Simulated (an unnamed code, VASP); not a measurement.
**ZnIF: VASP beside the unnamed code**

INCAR

```
SYSTEM = ZnIF
ALGO = Normal ; DIPOL = 0.5 0.5 0.312
EDIFF = 1E-6 ; ENCUT = 520
GGA = PE ; IDIPOL = 3
ISIF = 2 ; ISMEAR = -1
LASPH = .TRUE. ; LCHARG = .TRUE.
LDIPOL = .TRUE. ; LELF = .TRUE.
LREAL = .FALSE. ; LVACPOTAV = .TRUE.
LVHAR = .TRUE. ; LWAVE = .FALSE.
NBANDS = 20 ; NELM = 60
PREC = Accurate ; SIGMA = 0.02
```

File KPOINTS:

```
k-points
0
G
  12 12 1
  0 0 0
```

Contents of POSCAR:

```
ZnIF
1.0
    3.7164122115      0.0000000000      0.0000000000
   -1.8582061058      3.2185073861      0.0000000000
    0.0000000000      0.0000000000     28.8618571336
Zn F I
1 1 1
Direct
    0.0000000000      0.0000000000      0.3219481122
    0.3333333333      0.6666666667      0.3496991472
    0.6666666667      0.3333333333      0.2638434774
```

Input for the unnamed code:

```yaml
crystal:
  lattice:
    - [3.7164122115, 0.0, 0.0]
    - [-1.8582061058, 3.2185073861, 0.0]
    - [0.0, 0.0, 28.8618571336]
  atoms:
    - { symbol: Zn, position: [0.0, 0.0, 0.3219481122] }
    - { symbol: F, position: [0.3333333333, 0.6666666667, 0.3496991472] }
    - { symbol: I, position: [0.6666666667, 0.3333333333, 0.2638434774] }
  periodic: [true, true, false]
kpoints:
  mp_grid: { grid: [12, 12, 1] }
  band_path:
    path:
      - [0, 0, 0]
      - [0.5, 0, 0]
      - [0.3333333333333, 0.3333333333333, 0]
      - [0, 0, 0]
    npoints: 10
hamiltonian:
  xc: pbe
scf:
  occupations: { method: fermi_dirac, width: 0.02 }
  n_extra_bands: 4
output:
  forces: true
  stress: true
  eigenvalues: true
```

The cell was built by a generator and needn't be a form met in nature.

Alike in both runs: task single point; functional PBE; k mesh 12 × 12 × 1; occupations fermi-dirac, width 0.02 eV; no spin polarisation.

```csv
,VASP,unnamed code
version,VASP 6.6.1,unnamed code
potentials or method,"VASP PAW PBE potentials, release 64 (Zn, F, I)","plane waves, PAW"
plane-wave cutoff (eV),520,420
valence electrons in the cell,26,36
```

VASP gave:

| Item | Value |
| --- | --- |
| gap on the k mesh at the Fermi level (eV) | 1.34 |
| rms of the force components (eV/Å) | 0.092 |

Task: What did the unnamed code give for the same quantities?

Result: gap on the k mesh at the Fermi level (eV): 1.36; rms of the force components (eV/Å): 0.086.

Atom by atom the forces differ by 0.007 eV/Å (rms over components). The two sets of potentials don't hold the same shells in valence.

Caveats: spin-orbit coupling is left out, which moves the levels of the heavy elements.

Run times:

- unnamed code: 6.9 s of wall time on 4 threads of an Arm Neoverse V2, started by `dft run input.yaml --threads 4 --pin off --max-ram 5529MiB --backend cpu --events-out ev --progress --plain --runs-dir out`.

Each run was timed once on a host shared with other jobs, which can slow it. A run may also have computed things that aren't shown. The unnamed code was a development build.
